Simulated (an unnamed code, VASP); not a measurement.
**Cross-check of ZrSe2 between VASP and the unnamed code**

One calculation is typed for both programs; each brings its own data sets. How far apart do they land? Of the first pair: The structure shown is the start of the unnamed-code relaxation below; VASP solves that cell, so the two are compared at the walk's first step.

Main program and level: unnamed code; plane waves, with VASP 6.6.1 beside it; PBE with D3(BJ).

## 1. Set-up

Symmetry: P-3m1, No. 164, trigonal system. Conventional cell: a = 3.930 Å, b = 3.930 Å, c = 6.140 Å, α = 90.00°, β = 90.00°, γ = 120.00°. Se has 3 Zr at 2.76 Å nearest. Nearest to Zr lie 6 Se at 2.76 Å. Farther neighbours and most contacts between anions are not listed.

## 2. The unnamed code: relaxation, PBE with D3(BJ)

The unnamed code runs on its default PAW (the set named soft_2) files.

The two programs are compared at the cell with which this relaxation starts, whose forces are those of its first step.

input.yaml

```yaml
crystal:
  lattice:
    - [3.93, 0.0, 0.0]
    - [-1.965, 3.4034798369, 0.0]
    - [0.0, 0.0, 6.14]
  atoms:
    - { symbol: Se, position: [0.3333333333, 0.6666666667, 0.0] }
    - { symbol: Zr, position: [0.0, 0.0, 0.2573289902] }
    - { symbol: Se, position: [0.6666666667, 0.3333333333, 0.5146579805] }
kpoints:
  mp_grid: { grid: [8, 8, 4] }
scf:
  occupations: { method: fixed }
  max_iter: 120
hamiltonian:
  xc: pbe
  dispersion: d3bj
output: {}
relax:
  f_tol: 0.01
  max_steps: 40
  cell: { fix: [a, b, angles] }
```

Command:

```
dft run input.yaml --threads 4 --pin off --max-ram 10240MiB --backend cpu --events-out ev --progress --plain --runs-dir out
```

Numbers of over 12 decimals in the logs are rounded to 6 here.

What it wrote:

```text
Engine: dft, x86_64-unknown-linux-gnu
Pseudopotentials: kind: paw
Pseudopotential: Se, paw, valence charge 16, recommended cutoff 420 eV (normal), Se.paw
Pseudopotential: Zr, paw, valence charge 12, recommended cutoff 420 eV (normal), Zr.paw
Functional definition: PBE
  parameter kappa = 0.804
  parameter beta = 0.066725
  exchange = pbe_x(kappa = kappa, mu = beta*pi^2/3)
  correlation = pbe_c(beta = beta)
Crystal: 3 atoms, lattice volume = 82.127 Å³
Basis set: ecut = 420 eV, 1641 PW (Γ), exchange–correlation on 54×54×90 points (8 copies of the dense FFT grid, shifted against one another)
Bands: 27, of which v1, the nominal top of the filled ones, is band 22 counted from 1 (21 counted from 0)
Symmetry: 12 space group operations
Space group: P-3m1 (ITA 164), of the structure as read, at distance tolerance 4.3e-5 Å
k-points: 35 of 256
Non-local potential: Se, projectors of the file, l = 0: 2, l = 1: 2, l = 2: 3, l = 3: 1
Non-local potential: Zr, projectors of the file, l = 0: 3, l = 1: 2, l = 2: 2, l = 3: 2
PAW form: soft (Blöchl's): semilocal exchange-correlation on the pseudo side does not see the compensation charge
PAW one-centre angular grid: Se, 590 points (default); XC on 64 Gauss nodes
PAW one-centre angular grid: Zr, 590 points (default); XC on 64 Gauss nodes
Initial density: superposition of atomic densities (neutral atoms: chi_scale 0, normalization atom), corrected by the library's trained network
Initial wavefunctions: pseudopotential atomic-orbital guess
Functional: x = pbe(κ = 0.804, μ = 0.219515), c = pbe(β = 0.066725)
SCF iter   1: F=—  HF=-15127.022214 eV  |F-HF|=—  |Δ(HF+E_count)|=         —  Δρ=1.20e-3  dr2=1.09e-3  ethr=1.77e-3  ⟨swp⟩=4.0  Hψ=3351  notcnv=0  defer=62
preconditioner: auto → Resta (q_TF=auto, 2.459 Å⁻¹)  ε∞=5.9  [insulator: Δε(μ)=0.297 eV  Ē_g=7.431 eV  n_scr=22 (ndim 8)  ℏωp=16.4 eV  f_vac=0.063  ε∞_Penn≈5.9]
SCF iter   2: F=—  HF=-15127.021888 eV  |F-HF|=—  |Δ(HF+E_count)|=   3.26e-4  Δρ=6.42e-4  dr2=2.75e-4  ethr=2.48e-6  ⟨swp⟩=2.0  Hψ=2054  notcnv=0  defer=105
SCF iter   3: F=—  HF=-15127.021995 eV  |F-HF|=—  |Δ(HF+E_count)|=   1.06e-4  Δρ=1.49e-4  dr2=1.57e-5  ethr=6.25e-7  ⟨swp⟩=2.0  Hψ=1702  notcnv=0  defer=70
automatic band count: iteration 3 solves 26 bands in place of 27: the levels show a gap, and the empty bands left out lie too high to hold charge; the band table lists the bands solved (type scf.n_extra_bands for more)
SCF iter   4: F=—  HF=-15127.021992 eV  |F-HF|=—  |Δ(HF+E_count)|=   2.72e-6  Δρ=7.99e-5  dr2=4.90e-6  ethr=3.56e-8  ⟨swp⟩=2.0  Hψ=1645  notcnv=0
SCF iter   5: F=—  HF=-15127.021995 eV  |F-HF|=—  |Δ(HF+E_count)|=   2.82e-6  Δρ=2.87e-5  dr2=1.10e-6  ethr=1.11e-8  ⟨swp⟩=2.0  Hψ=1130  notcnv=0  defer=6
SCF iter   6: F=—  HF=-15127.021995 eV  |F-HF|=—  |Δ(HF+E_count)|=   5.58e-7  Δρ=9.93e-6  dr2=1.27e-7  ethr=2.50e-9  ⟨swp⟩=2.0  Hψ=1645  notcnv=0  defer=6
SCF iter   7: F=-15127.021995 eV  HF=-15127.021995 eV  |F-HF|=8.44e-9  |Δ(HF+E_count)|=   3.26e-9  Δρ=2.69e-6  dr2=1.12e-8  ethr=2.27e-10  ⟨swp⟩=4.0  Hψ=3321  notcnv=0
SCF 1 converged in 7 iterations: F = -15127.021995 eV  dr2 = 1.12e-8
  greatest PAW one-centre occupation: 1.000 electrons in one spin orbital (limit 2), on the Se atom at site 2 (counted from 0), in its partial waves of l = 2
relax step   1: F+E_penalty+E_count = -15127.02199527 eV  Δ(F+E_penalty+E_count) = +0.000e0 eV  max|allowed force component| = 5.603e-1 eV/Å  Δτ_max = 0.0000 Å  P = -6.410 GPa  Ω = 82.127 Å³  fix = [a, b, alpha, beta, gamma]  reactions: a -7.508, b -7.508 GPa  (7 SCF iters, dr2 threshold 1.00e-7 eV, accepted)
[...]
relax step   3: F+E_penalty+E_count = -15127.06710563 eV  Δ(F+E_penalty+E_count) = -4.511e-2 eV  max|allowed force component| = 4.620e-2 eV/Å  Δτ_max = 0.0332 Å  P = -4.210 GPa  Ω = 80.584 Å³  energy of the carried Pulay correction = +1.286e-4 eV  fix = [a, b, alpha, beta, gamma]  reactions: a -5.834, b -5.834 GPa  (10 SCF iters, accepted)
[...]
relax step   4: F+E_penalty+E_count = -15127.07159654 eV  Δ(F+E_penalty+E_count) = -4.491e-3 eV  max|allowed force component| = 8.021e-3 eV/Å  Δτ_max = 0.0205 Å  P = -3.716 GPa  Ω = 78.938 Å³  energy of the carried Pulay correction = +2.686e-4 eV  fix = [a, b, alpha, beta, gamma]  reactions: a -5.575, b -5.575 GPa  (7 SCF iters, dr2 threshold 3.00e-7 eV, accepted)
[...]
relax step   5: F+E_penalty+E_count = -15127.07134695 eV  Δ(F+E_penalty+E_count) = +2.496e-4 eV  max|allowed force component| = 8.158e-3 eV/Å  Δτ_max = 0.0000 Å  P = -3.716 GPa  Ω = 78.938 Å³  fix = [a, b, alpha, beta, gamma]  reactions: a -5.575, b -5.575 GPa  stress off target by 8.70e-4 GPa on what of the cell is left free  SCF on the basis re-selected at this cell (its energy is not comparable with the rows above)  (6 SCF iters)
basis re-selected at this cell: Δ(F+E_penalty+E_count) = +2.496e-4 eV, ΔP = -0.000 GPa vs the last step (what re-selecting the basis moved, of the pressure what is left beyond the Pulay correction that the steps carried, after the strain that the cell walked since its last selection, with what the two solves' SCF thresholds leave and, on support functions, any second-order correction that the steps lacked; it is no measure of the basis error at this ecutwfc). The dense FFT grid was sized anew with the basis: this SCF ran on 27×27×40 points, the steps before it on 27×27×45, so part of this shift can come from that change (see relax.cell in the input reference). [rest of the remark cut]
SCF converged after 6 iterations
Free energy (F): -15127.071347 eV
Harris-Foulkes:  -15127.071347 eV  (|F-HF|=1.64e-11)
Internal energy: -15127.071347 eV  (E = F + TS)
E sigma→0 (E₀):  -15127.071347 eV
Fermi energy:    8.817219 eV
--- Per-component energies (eV) ---
  E_band       = -907.182004
  E_kinetic    = 567.946676
  E_local      = -5840.008919  (includes V_loc(G=0)·N_el)
  E_nonlocal   = -1114.003251
  E_hartree    = 2753.435103
  E_xc         = -370.308034
  E_vxc        = -387.479545  (∫ρ·V_xc dr)
  E_paw        = -6775.339527  (= ΣΔE_a)
  E_vpaw       = 359.494180  (= ΣTr[D̂ρ^β])
  E_aug_tail   = -0.001156  (compensation charges beyond the density's cutoff)
  E_ewald      = -4347.670668
  E_disp       = -1.121571  (pairwise vdW)
  E_smearing   = -0.000000  (= −TS)
  E_closure    = -0.000000  (closes the sum)
  Σ components = -15127.071347   (vs F -15127.071347, Δ=0.00e0)
--- Forces (eV/Å), atoms counted from 1 ---
  atom   1  Se     0.00000000     0.00000000    -0.00815789
  atom   2  Zr    -0.00000000    -0.00000000     0.00000000
  atom   3  Se    -0.00000000    -0.00000000     0.00815789
  max |Σ_I F_I| component: 4.63e-18 eV/Å
--- Stress (GPa, compression-positive) ---
       -5.574651       0.000000       0.000000
        0.000000      -5.574651       0.000000
        0.000000       0.000000       0.000870
  P = ⅓ Tr σ = -3.7161 GPa (-37.161 kbar)
--- Relaxed structure (4 steps of the walk, 3 accepted, 1 SCFs on fresh bases) ---
  F+E_penalty+E_count = -15127.07134695 eV   max|allowed force component| = 8.158e-3 eV/Å   (the final SCF, on the basis selected at the relaxed cell)
  cell:  # Å, volume = 78.9383 Å³
    - [3.930000, 0, 0]
    - [-1.965000, 3.403480, 0]
    - [0, 0, 5.901628]
  atoms:
    - { symbol: Se, position: [0.333333, 0.666667, 0.002067] }
    - { symbol: Zr, position: [0, 0, 0.257329] }
    - { symbol: Se, position: [0.666667, 0.333333, 0.512591] }
```

Elapsed: 5.6 s, on 4 threads of Intel Xeon Platinum 8259CL at 2.50GHz (Skylake/Cascade Lake), shared host; peak memory 0.51 GiB.

The column dr2 measures how far the density is from self-consistency, as an energy; F and HF (Harris–Foulkes) agree once it is small.

## 3. VASP: single point, PBE with D3(BJ), start cell, pair 1

The same cell, functional and mesh now go to VASP, with its own data sets.

Lines of VASP's logs that name or quote its potential files are left out.

INCAR

```
SYSTEM = ZrSe2
PREC = Accurate
ENCUT = 400
EDIFF = 1E-06
NELM = 120
ISMEAR = 0
SIGMA = 0.01
LREAL = .FALSE.
ALGO = Normal
GGA = PE
IVDW = 12
NBANDS = 18
LASPH = .TRUE.
LORBIT = 11
LWAVE = .FALSE.
LCHARG = .FALSE.
ISIF = 2
GGA_COMPAT = .FALSE.
EFERMI = MIDGAP
```

POSCAR

```
ZrSe2
1.0
    3.9300000000      0.0000000000      0.0000000000
   -1.9650000000      3.4034800000      0.0000000000
    0.0000000000      0.0000000000      6.1400000000
Se Zr
2 1
Direct
    0.3333333823      0.6666667646      0.0000000000
    0.6666666177      0.3333332354      0.5146579805
    0.0000000000      0.0000000000      0.2573289902
```

KPOINTS

```
Automatic mesh
0
Gamma
8 8 4
0 0 0
```

Potentials, in the order of the species: Se and Zr_sv (PBE family, release 64).

Command:

```
mpirun -np 1 vasp_std
```

What it wrote:

```text
[banner, memory and clock lines left out]
running    1 mpi-ranks, on    1 nodes
 distrk:  each k-point on    1 cores,    1 groups
 distr:  one band on    1 cores,    1 groups

 POSCAR found type information on POSCAR SeZr
 POSCAR found :  2 types and       3 ions
 LDA part: xc-table for (Slater+PW92), standard interpolation
 POSCAR, INCAR and KPOINTS ok, starting setup
 FFT: planning ... GRIDC
 FFT: planning ... GRID_SOFT
 FFT: planning ... GRID
 WAVECAR not read
 entering main loop
       N       E                     dE             d eps       ncg     rms          rms(c)
DAV:   1     0.137163402603E+03    0.13716E+03   -0.10227E+04  1268   0.977E+02
DAV:   2    -0.110578781812E+02   -0.14822E+03   -0.14574E+03  1618   0.255E+02
DAV:   3    -0.212226572268E+02   -0.10165E+02   -0.10130E+02  2140   0.548E+01
DAV:   4    -0.214289592179E+02   -0.20630E+00   -0.20606E+00  1748   0.775E+00
DAV:   5    -0.214358141121E+02   -0.68549E-02   -0.68538E-02  1918   0.103E+00    0.111E+01
DAV:   6    -0.195251722003E+02    0.19106E+01   -0.68667E+00  1436   0.135E+01    0.437E+00
DAV:   7    -0.194806781331E+02    0.44494E-01   -0.43725E-01  1630   0.366E+00    0.235E+00
DAV:   8    -0.194760199492E+02    0.46582E-02   -0.96179E-02  1632   0.184E+00    0.453E-01
DAV:   9    -0.194774830876E+02   -0.14631E-02   -0.94551E-03  1498   0.659E-01    0.235E-01
DAV:  10    -0.194778541556E+02   -0.37107E-03   -0.89431E-04  1934   0.234E-01    0.842E-02
DAV:  11    -0.194778397968E+02    0.14359E-04   -0.52110E-05  1508   0.400E-02    0.246E-02
DAV:  12    -0.194778472669E+02   -0.74701E-05   -0.17361E-05  1450   0.248E-02    0.100E-02
DAV:  13    -0.194778484468E+02   -0.11799E-05   -0.27694E-06  1516   0.953E-03    0.290E-03
DAV:  14    -0.194778485807E+02   -0.13394E-06   -0.29871E-07   842   0.310E-03
   1 F= -.20552867E+02 E0= -.20552867E+02  d E =-.754383E-94
```

(Continued in part 2 of 2.)

[Lines on the potential files, build, host, timing and source positions are cut from VASP's logs without a mark.]

[Logs are printed without paths, hosts, clocks, repeated set-up lines and the standing remarks that a program may print on its own settings, such as how far it seeks lower states.]

[Hosts, paths, dates, database ids (printed as entryN), source tags and the programs' standing remarks are cut or masked in the printed files.]

[VASP runs that did not converge can be left out without a line of their own.]
